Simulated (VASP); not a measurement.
Input of a VASP 6.6.1 run:

The input run.py:

```python
from ase.calculators.vasp import Vasp
from ase.dft.bandgap import bandgap
from ase.io import read

atoms = read('POSCAR')
calc = Vasp(
    directory='calc',
    xc='beef-vdw',
    pp='PBE',
    setups={'base': 'minimal', 'Na': '_pv', 'B': '_h'},
    prec='Accurate',
    encut=900,
    ediff=1e-07,
    ismear=0,
    sigma=0.05,
    lreal=False,
    lasph=True,
    nelm=80,
    algo='Normal',
    isif=2,
    lwave=False,
    lcharg=True,
    lelf=True,
    lvhar=True,
    kpts=[9, 9, 6],
    gamma=True,
    nbands=16,
)
atoms.calc = calc

print('energy (eV):', atoms.get_potential_energy())
print('free energy (eV):', atoms.get_potential_energy(force_consistent=True))
print('forces (eV/A):')
print(atoms.get_forces())
print('stress (eV/A^3, Voigt):', atoms.get_stress())
print('Fermi level (eV):', calc.get_fermi_level())
gap, top, bottom = bandgap(calc)
print('band gap (eV):', gap, 'from (spin, k, band)', top, 'to', bottom)
```

The input POSCAR:

```
NaB3
1.0
    3.3197615900      0.0000000000      0.0000000000
   -1.6598808000      2.8749978700      0.0000000000
    0.0000000000      0.0000000000      4.3692460100
Na B
1 3
Direct
    0.0000000000      0.0000000000      0.8590876900
    0.7995649300      0.2004350700      0.4654692900
    0.7995649300      0.5991298700      0.4654692900
    0.4008701300      0.2004350700      0.4654692900
```

Potentials or basis: VASP PAW PBE potentials, release 64 (Na_pv, B_h).

Run with:

```console
$ python run.py
```

Task: Estimate the band gap on the k mesh.

Result: None (metal or under the smearing width).

Task: Predict the largest force.

Result: 17.593 eV/Å.

Task: Estimate the pressure.

Result: 65.6 GPa.

Forces in eV/Å, atoms in the order of the input:
```
Na    0.000   0.000   5.652
B    15.148  -8.746  -1.884
B     0.000  17.491  -1.884
B   -15.148  -8.746  -1.884
```

Caveat: the pressure on the cell as given is tens of GPa; the PAW data sets were made with another functional, which shifts forces and pressure a little.

Timing: the BEEF-vdW single point behind this (4 atoms in its input) took 3.1 min on one MPI rank of Intel Xeon Platinum 8259CL (Skylake/Cascade Lake). The host was shared, so the time is rough.
